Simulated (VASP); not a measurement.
VASP ran on this input.

File KPOINTS:
```
Automatic mesh
0
Gamma
8 8 8
0 0 0
```

INCAR:
```
SYSTEM = AgCl
PREC = Accurate
ENCUT = 480
EDIFF = 1E-7
NELM = 100
ALGO = Normal
LREAL = .FALSE.
LASPH = .TRUE.
ISMEAR = 0
SIGMA = 0.05
GGA = PE
LMAXMIX = 4
LWAVE = .FALSE.
LCHARG = .FALSE.
ISIF = 2
IBRION = 2
NSW = 30
EDIFFG = -0.01
```

File POSCAR:
```
AgCl
1
    0.0000000000     2.7985296693     2.8405076143
    2.7985296693     0.0000000000     2.8405076143
    2.7985296693     2.7985296693     0.0000000000
Ag Cl
1 1
Direct
  0.0000000000   0.0000000000   0.0000000000
  0.5000000000   0.5000000000   0.5000000000
```

POTCAR, in this order: Ag Cl (PBE.64 set). Program: vasp_std.

### Question
Translate this PBE calculation to Quantum ESPRESSO's pw.x.

### Answer
One equivalent input (not run):
```
&CONTROL
  calculation = 'relax'
  pseudo_dir = './pseudo'
  outdir = './out'
  tprnfor = .true.
  tstress = .true.
  nstep = 30
  forc_conv_thr = 0.00039
/
&SYSTEM
  ibrav = 0
  nat = 2
  ntyp = 2
  ecutwfc = 82
  occupations = 'smearing'
  smearing = 'gaussian'
  degauss = 0.003675
  input_dft = 'pbe'
/
&ELECTRONS
  conv_thr = 7.3e-09
  electron_maxstep = 100
/
&IONS
/
ATOMIC_SPECIES
  Ag 107.868 Ag.upf
  Cl 35.450 Cl.upf
CELL_PARAMETERS angstrom
     0.0000000    2.7985297    2.8405076
     2.7985297    0.0000000    2.8405076
     2.7985297    2.7985297    0.0000000
ATOMIC_POSITIONS crystal
  Ag   0.0000000  0.0000000  0.0000000
  Cl   0.5000000  0.5000000  0.5000000
K_POINTS automatic
  8 8 8 0 0 0
```
Limits of the translation: the potentials are each code's own (VASP's PAW set, PseudoDojo norm-conserving files in pw.x), so ENCUT and ecutwfc are chosen apart and not converted; conv_thr bounds pw.x's estimated SCF error, while EDIFF bounds the energy change between steps; forc_conv_thr acts on force components and is met together with etot_conv_thr.

The compound is AgCl in the rock salt structure. This cell was strained or had an atom moved on purpose.
